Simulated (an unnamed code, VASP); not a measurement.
**Cross-check of Te2Mo between VASP and the unnamed code**

One calculation is typed for both programs; each brings its own data sets. How far apart do they land? Of the first pair: The structure shown is the start of the unnamed-code relaxation below; VASP solves that cell, so the two are compared at the walk's first step.

Main program and level: unnamed code; plane waves, with VASP 6.6.1 beside it; PBE.

## Step 1: Starting point

The cell holds 3 atoms: 1 Mo and 2 Te. Its edges and angles: a = 3.961 Å, b = 3.961 Å, c = 34.900 Å, α = 90.0°, β = 90.0°, γ = 120.0°. Vacuum lies along c.

Coordinates:

```cif
data_structure
_symmetry_space_group_name_H-M 'P 1'
_symmetry_Int_Tables_number 1
_cell_length_a 3.9606
_cell_length_b 3.9606
_cell_length_c 34.9000
_cell_angle_alpha 90.000
_cell_angle_beta 90.000
_cell_angle_gamma 120.000
_cell_volume 474.12
loop_
_atom_site_label
_atom_site_type_symbol
_atom_site_fract_x
_atom_site_fract_y
_atom_site_fract_z
_atom_site_occupancy
Mo1 Mo 0.33333 0.66667 0.50000 1
Te2 Te 0.66667 0.33333 0.55540 1
Te3 Te 0.66667 0.33333 0.44460 1
```

## Step 2: unnamed code: relaxation, PBE

The unnamed code runs on its PAW soft_1 files.

The two programs are compared at the cell with which this relaxation starts, whose forces are those of its first step.

input.yaml

```yaml
crystal:
  lattice:
    - [3.96064994, 0.0, 0.0]
    - [-1.98032497, 3.4300234635, 0.0]
    - [0.0, 0.0, 34.9]
  atoms:
    - { symbol: Mo, position: [0.3333333333, 0.6666666667, 0.5] }
    - { symbol: Te, position: [0.6666666667, 0.3333333333, 0.5554024539] }
    - { symbol: Te, position: [0.6666666667, 0.3333333333, 0.4445975461] }
  periodic: [true, true, false]
kpoints:
  mp_grid: { grid: [6, 6, 1] }
hamiltonian:
  xc: pbe
  pseudopotentials: { kind: paw, paw: { folder: "./paw" } }
scf:
  occupations: { method: fermi_dirac, width: 0.02 }
relax:
  f_tol: 0.01
  max_steps: 100
  cell: {}
```

Run with:

```console
$ dft run input.yaml --threads 3 --pin off --max-ram 92160MiB --backend cuda --events-out ev --progress --plain --runs-dir out --devices 1 --max-vram 13GiB
```

Numbers of over 12 decimals in the logs are rounded to 6 here.

The log of the run:

```text
GPUs: using 1 of 1 available (devices: 1).
Engine: dft, x86_64-unknown-linux-gnu
Pseudopotentials: kind: paw
Pseudopotential: Mo, paw, valence charge 14, recommended cutoff 420 eV (normal), <dir>
Pseudopotential: Te, paw, valence charge 16, recommended cutoff 420 eV (normal), <dir>
Functional definition: PBE
  parameter kappa = 0.804
  parameter beta = 0.066725
  exchange = pbe_x(kappa = kappa, mu = beta*pi^2/3)
  correlation = pbe_c(beta = beta)
device memory: the entry about to start is reckoned to put 3.7 GiB on a device that reports 56.4 GiB free (of which the cap on the GPU budget leaves the run 13.0 GiB)
GPU FFT provider: cuFFT
GPU libraries: cuBLAS 13.8.2, cuFFT 12.4.0, cuSOLVER 12.3.4
Crystal: 3 atoms, lattice volume = 474.121 Å³
Basis set: ecut = 420 eV, 9357 PW (Γ), exchange–correlation on 54×54×480 points (8 copies of the dense FFT grid, shifted against one another)
Bands: 28, of which v1, the nominal top of the filled ones, is band 23 counted from 1 (22 counted from 0)
Symmetry: 12 space group operations
Space group: P-6m2 (ITA 187), of the structure as read, at distance tolerance 7.8e-5 Å
k-points: 7 of 36 (time reversal used)
Non-local potential: Mo, projectors of the file, l = 0: 3, l = 1: 2, l = 2: 2, l = 3: 1
Non-local potential: Te, projectors of the file, l = 0: 2, l = 1: 2, l = 2: 2, l = 3: 1
PAW form: soft (Blöchl's): semilocal exchange-correlation on the pseudo side does not see the compensation charge
PAW one-centre angular grid: Mo, 590 points (default); XC on 64 Gauss nodes
PAW one-centre angular grid: Te, 590 points (default); XC on 64 Gauss nodes
Initial density: superposition of atomic densities (neutral atoms: chi_scale 0, normalization atom)
Initial wavefunctions: pseudopotential atomic-orbital guess
GPU buffer pool allocated for 174960 grid points (all kernels)
GPU transforms: local potential and band sums: pruned to the plane-wave sphere, on 25×27×240
Functional: x = pbe(κ = 0.804, μ = 0.219515), c = pbe(β = 0.066725)
SCF iter   1: F=—  HF=-18916.764646 eV  |F-HF|=—  |Δ(HF+E_count)|=         —  Δρ=2.79e-2  dr2=7.70e0  ethr=3.10e-3  ⟨swp⟩=13.4  Hψ=1259  notcnv=0
preconditioner: auto → Resta (q_TF=auto, 1.849 Å⁻¹)  ε∞=2.3  [insulator: Δε(μ)=0.678 eV  Ē_g=6.430 eV  σ=0.020 eV  W_gap=1.00  n_scr=38 (ndim 8)  ℏωp=7.2 eV  f_vac=0.764  D(μ)=0.00/eV (n_scr^D=0)  ε∞_Penn≈2.3  vacuum switching on, ρ_ref=3.0e-3 e/Å³]
SCF iter   2: F=—  HF=-18919.123895 eV  |F-HF|=—  |Δ(HF+E_count)|=    2.36e0  Δρ=5.75e-2  dr2=5.55e1  ethr=3.10e-3  ⟨swp⟩=4.6  Hψ=575  notcnv=0  defer=6  recentre
preconditioner: auto → LDOS  [metal: Δε(μ)=0.036 eV  Ē_g=5.701 eV  σ=0.020 eV  W_gap=0.42  n_scr=38 (ndim 8)  ℏωp=7.2 eV  f_vac=0.766  D(μ)=10.61/eV (n_scr^D=76)  β→1.0]
SCF iter   3: F=—  HF=-18915.924901 eV  |F-HF|=—  |Δ(HF+E_count)|=    3.20e0  Δρ=1.56e-2  dr2=2.23e0  ethr=3.10e-3  ⟨swp⟩=4.1  Hψ=540  notcnv=0  defer=4
SCF iter   4: F=—  HF=-18915.612534 eV  |F-HF|=—  |Δ(HF+E_count)|=   3.12e-1  Δρ=2.73e-3  dr2=1.54e-1  ethr=3.10e-3  ⟨swp⟩=3.3  Hψ=382  notcnv=0  defer=6
SCF iter   5: F=—  HF=-18915.596608 eV  |F-HF|=—  |Δ(HF+E_count)|=   1.59e-2  Δρ=1.92e-3  dr2=5.09e-2  ethr=3.35e-4  ⟨swp⟩=2.9  Hψ=287  notcnv=0  defer=6
SCF iter   6: F=—  HF=-18915.592263 eV  |F-HF|=—  |Δ(HF+E_count)|=   4.35e-3  Δρ=4.39e-4  dr2=1.85e-3  ethr=1.11e-4  ⟨swp⟩=2.7  Hψ=266  notcnv=0  defer=6
SCF iter   7: F=—  HF=-18915.592360 eV  |F-HF|=—  |Δ(HF+E_count)|=   9.71e-5  Δρ=9.11e-5  dr2=6.54e-5  ethr=4.01e-6  ⟨swp⟩=2.7  Hψ=325  notcnv=0  defer=6
SCF iter   8: F=—  HF=-18915.592385 eV  |F-HF|=—  |Δ(HF+E_count)|=   2.53e-5  Δρ=2.44e-5  dr2=4.37e-6  ethr=1.42e-7  ⟨swp⟩=3.6  Hψ=398  notcnv=0  defer=6
SCF iter   9: F=—  HF=-18915.592385 eV  |F-HF|=—  |Δ(HF+E_count)|=   4.51e-7  Δρ=7.15e-6  dr2=6.92e-7  ethr=9.51e-9  ⟨swp⟩=3.0  Hψ=380  notcnv=0  defer=6
SCF iter  10: F=-18915.592385 eV  HF=-18915.592385 eV  |F-HF|=5.71e-8  |Δ(HF+E_count)|=   1.43e-8  Δρ=2.13e-6  dr2=7.06e-8  ethr=2.17e-10  ⟨swp⟩=5.3  Hψ=931  notcnv=0
SCF 1 converged in 10 iterations: F = -18915.592385 eV  dr2 = 7.06e-8
  greatest PAW one-centre occupation: 0.999 electrons in one spin orbital (limit 2), on the Mo atom at site 0 (counted from 0), in its partial waves of l = 0
relax step   1: F+E_penalty+E_count = -18915.59238482 eV  Δ(F+E_penalty+E_count) = +0.000e0 eV  max|allowed force component| = 2.232e0 eV/Å  Δτ_max = 0.0000 Å  P = -9.894 N/m  Ω = 474.121 Å³  fix = [c, alpha, beta]  reactions: c -0.000 N/m  (10 SCF iters, dr2 threshold 1.00e-7 eV, accepted)
[...]
relax step   5: F+E_penalty+E_count = -18916.95664044 eV  Δ(F+E_penalty+E_count) = -4.987e-3 eV  max|allowed force component| = 3.583e-2 eV/Å  Δτ_max = 0.0081 Å  P = -0.210 N/m  Ω = 383.035 Å³  energy of the carried Pulay correction = +2.740e-3 eV  fix = [c, alpha, beta]  reactions: c -0.000 N/m  (6 SCF iters, dr2 threshold 3.00e-7 eV, accepted)
[...]
relax step   6: F+E_penalty+E_count = -18916.95690691 eV  Δ(F+E_penalty+E_count) = -2.665e-4 eV  max|allowed force component| = 4.431e-3 eV/Å  Δτ_max = 0.0013 Å  P = +0.003 N/m  Ω = 382.017 Å³  energy of the carried Pulay correction = +2.777e-3 eV  fix = [c, alpha, beta]  reactions: c +0.000 N/m  (5 SCF iters, dr2 threshold 8.02e-8 eV, accepted)
[...]
relax step   7: F+E_penalty+E_count = -18916.95467742 eV  Δ(F+E_penalty+E_count) = +2.229e-3 eV  max|allowed force component| = 5.192e-3 eV/Å  Δτ_max = 0.0000 Å  P = -0.010 N/m  Ω = 382.017 Å³  fix = [c, alpha, beta]  reactions: c -0.000 N/m  stress off target by 9.67e-3 N/m on what of the cell is left free  SCF on the basis re-selected at this cell (its energy is not comparable with the rows above)  (8 SCF iters)
basis re-selected at this cell: Δ(F+E_penalty+E_count) = +2.229e-3 eV, ΔP = -0.012 N/m vs the last step (what re-selecting the basis moved, of the pressure what is left beyond the Pulay correction that the steps carried, after the strain that the cell walked since its last selection, with what the two solves' SCF thresholds leave and, on support functions, any second-order correction that the steps lacked; it is no measure of the basis error at this ecutwfc). The dense FFT grid was sized anew with the basis: this SCF ran on 24×24×240 points, the steps before it on 27×27×240, so part of this shift can come from that change (see relax.cell in the input reference). [rest of the remark cut]
SCF converged after 8 iterations
Free energy (F): -18916.954677 eV
Harris-Foulkes:  -18916.954677 eV  (|F-HF|=2.18e-11)
Internal energy: -18916.954677 eV  (E = F + TS)
E sigma→0 (E₀):  -18916.954677 eV
Fermi energy:    -4.330789 eV
--- Per-component energies (eV) ---
  E_band       = -1360.267624
  E_kinetic    = 766.196959
  E_local      = -124528.416446  (includes V_loc(G=0)·N_el)
  E_nonlocal   = 282.394983
  E_hartree    = 61748.183129
  E_xc         = -420.260135
  E_vxc        = -422.434781  (∫ρ·V_xc dr)
  E_paw        = -12556.118166  (= ΣΔE_a)
  E_vpaw       = -954.374736  (= ΣTr[D̂ρ^β])
  E_aug_tail   = 0.000227  (compensation charges beyond the density's cutoff)
  E_ewald      = 55791.064772
  E_smearing   = -0.000000  (= −TS)
  E_closure    = -0.000000  (closes the sum)
  Σ components = -18916.954677   (vs F -18916.954677, Δ=0.00e0)
--- Forces (eV/Å), atoms counted from 1 ---
  atom   1  Mo    -0.00000000    -0.00000000     0.00000000
  atom   2  Te     0.00000000     0.00000000     0.00519244
  atom   3  Te     0.00000000     0.00000000    -0.00519244
  max |Σ_I F_I| component: 1.85e-17 eV/Å
--- 2D stress c σ (N/m, compression-positive) ---
       -0.009672       0.000000       0.000000
        0.000000      -0.009672       0.000000
        0.000000       0.000000       0.000000
  P = ½ c Tr σ = -0.0097 N/m
--- Band table (eV; the first three rows and the last of 7) ---
  k-point 0: bands = [... 19 lower, -6.5065, -5.7414, -5.7414, -5.3201, -1.8288 (-1.8288°), -1.8288 (-1.8288°), -1.5578, -1.5578, ... 1 higher]
  k-point 1: bands = [... 19 lower, -6.2119, -6.1746, -5.6895, -5.4117, -2.9211, -2.7116, -2.2269, -1.5689, ... 1 higher]
  k-point 2: bands = [... 19 lower, -6.8528, -6.3079, -5.8112, -5.5521, -3.3991, -3.1471, -2.2450, -1.2978, ... 1 higher]
  k-point 6: bands = [... 19 lower, -7.7805, -7.7752, -6.5922, -4.8686, -3.7930, -2.9893, -2.3712, -0.8666, ... 1 higher]
  ° read free of the cell's end (the report's vacuum.weakly_bound_levels)
--- Relaxed structure (6 steps of the walk, 6 accepted, 1 SCFs on fresh bases) ---
  F+E_penalty+E_count = -18916.95467742 eV   max|allowed force component| = 5.192e-3 eV/Å   (the final SCF, on the basis selected at the relaxed cell)
  cell:  # Å, volume = 382.0172 Å³
    - [3.555195, 0, 0.0]
    - [-1.777597, 3.078889, 0.0]
    - [0.0, 0.0, 34.9]
  atoms:
    - { symbol: Mo, position: [0.333333, 0.666667, 0.500000] }
    - { symbol: Te, position: [0.666667, 0.333333, 0.551798] }
    - { symbol: Te, position: [0.666667, 0.333333, 0.448202] }
```

The job ended after 27 s (1 × NVIDIA H100 80GB HBM3 (shared by up to 6 runs) with 3 threads of AMD EPYC 7R13 (Zen 3), shared host; peak memory 1.1 GiB).

The column dr2 measures how far the density is from self-consistency, as an energy; F and HF (Harris–Foulkes) agree once it is small.

## Step 3: VASP: single point, PBE, start cell, pair 1

The same cell, functional, mesh and smearing now go to VASP, with its own data sets.

Lines of VASP's logs that name or quote its potential files are left out.

INCAR

```
SYSTEM = Te2Mo
PREC = Accurate
ENCUT = 400
EDIFF = 1E-06
NELM = 120
ISMEAR = -1
SIGMA = 0.02
LREAL = .FALSE.
ALGO = Normal
GGA = PE
NBANDS = 19
LASPH = .TRUE.
LORBIT = 11
LWAVE = .FALSE.
LCHARG = .FALSE.
ISIF = 2
LDIPOL = .TRUE.
IDIPOL = 3
DIPOL = 0.5 0.5 0.5
LVHAR = .TRUE.
GGA_COMPAT = .FALSE.
EFERMI = MIDGAP
NELMDL = -8
```

POSCAR

```
Te2Mo
1.0
    3.9606500000      0.0000000000      0.0000000000
   -1.9803250000      3.4300230000      0.0000000000
    0.0000000000      0.0000000000     34.9000000000
Mo Te
1 2
Direct
    0.3333333333      0.6666666667      0.5000000000
    0.6666666666      0.3333333334      0.5554024642
    0.6666666666      0.3333333334      0.4445975358
```

KPOINTS

```
Automatic mesh
0
Gamma
6 6 1
0 0 0
```

The projector-augmented-wave data sets are Mo_sv and Te (PBE family, release 64).

Run with:

```console
$ mpirun -np 1 vasp_std
```

The log of the run:

```text
[banner, memory and clock lines left out]
running    1 mpi-ranks, on    1 nodes
 distrk:  each k-point on    1 cores,    1 groups
 distr:  one band on    1 cores,    1 groups

 POSCAR found type information on POSCAR MoTe
 POSCAR found :  2 types and       3 ions
 LDA part: xc-table for (Slater+PW92), standard interpolation
 POSCAR, INCAR and KPOINTS ok, starting setup
 FFT: planning ... GRIDC
 FFT: planning ... GRID_SOFT
 FFT: planning ... GRID
 WAVECAR not read
 entering main loop
       N       E                     dE             d eps       ncg     rms          rms(c)
DAV:   1     0.105176150369E+03    0.10518E+03   -0.10351E+04   378   0.765E+02
DAV:   2    -0.651609163518E+01   -0.11169E+03   -0.11061E+03   384   0.156E+02
DAV:   3    -0.175249531771E+02   -0.11009E+02   -0.10903E+02   385   0.420E+01
DAV:   4    -0.178224128711E+02   -0.29746E+00   -0.29270E+00   373   0.736E+00
DAV:   5    -0.178260979466E+02   -0.36851E-02   -0.36820E-02   336   0.896E-01
DAV:   6    -0.178261999391E+02   -0.10199E-03   -0.10199E-03   386   0.133E-01
DAV:   7    -0.178262007327E+02   -0.79362E-06   -0.79348E-06   347   0.127E-02
DAV:   8    -0.178262007464E+02   -0.13648E-07   -0.13439E-07   288   0.162E-03    0.946E+00
DAV:   9    -0.182893438594E+02   -0.46314E+00   -0.23411E+01   269   0.195E+01    0.100E+01
DAV:  10    -0.168541521506E+02    0.14352E+01   -0.17344E+01   288   0.162E+01    0.390E+00
DAV:  11    -0.166882151445E+02    0.16594E+00   -0.72626E-01   302   0.413E+00    0.145E+00
DAV:  12    -0.166650116217E+02    0.23204E-01   -0.20497E-01   307   0.206E+00    0.704E-01
DAV:  13    -0.166614757740E+02    0.35358E-02   -0.20773E-02   306   0.756E-01    0.234E-01
DAV:  14    -0.166606829251E+02    0.79285E-03   -0.31142E-03   312   0.299E-01    0.749E-02
[...]
DAV:  18    -0.166606464779E+02   -0.13740E-03   -0.34617E-05   280   0.219E-02    0.132E-02
DAV:  19    -0.166607606362E+02   -0.11416E-03   -0.19298E-05   326   0.168E-02    0.151E-02
DAV:  20    -0.166608486343E+02   -0.87998E-04   -0.67782E-06   319   0.881E-03    0.453E-03
DAV:  21    -0.166608662412E+02   -0.17607E-04   -0.10612E-06   253   0.537E-03    0.229E-03
DAV:  22    -0.166609000724E+02   -0.33831E-04   -0.82365E-07   249   0.244E-03    0.205E-03
DAV:  23    -0.166609061012E+02   -0.60288E-05   -0.70048E-08   200   0.796E-04    0.123E-03
DAV:  24    -0.166609127438E+02   -0.66426E-05   -0.20306E-07   234   0.116E-03    0.391E-04
DAV:  25    -0.166609132845E+02   -0.54069E-06   -0.58826E-09   178   0.315E-04
   1 F= -.16660913E+02 E0= -.16660913E+02  d E =-.118380E-07
```

(Continued in part 2 of 2.)

[Lines on the potential files, build, host, timing and source positions are cut from VASP's logs without a mark.]

[Logs are printed without paths, hosts, clocks, repeated set-up lines and the standing remarks that a program may print on its own settings, such as how far it seeks lower states.]

[Hosts, paths, dates, database ids (printed as entryN), source tags and the programs' standing remarks are cut or masked in the printed files.]

[VASP runs that did not converge can be left out without a line of their own.]
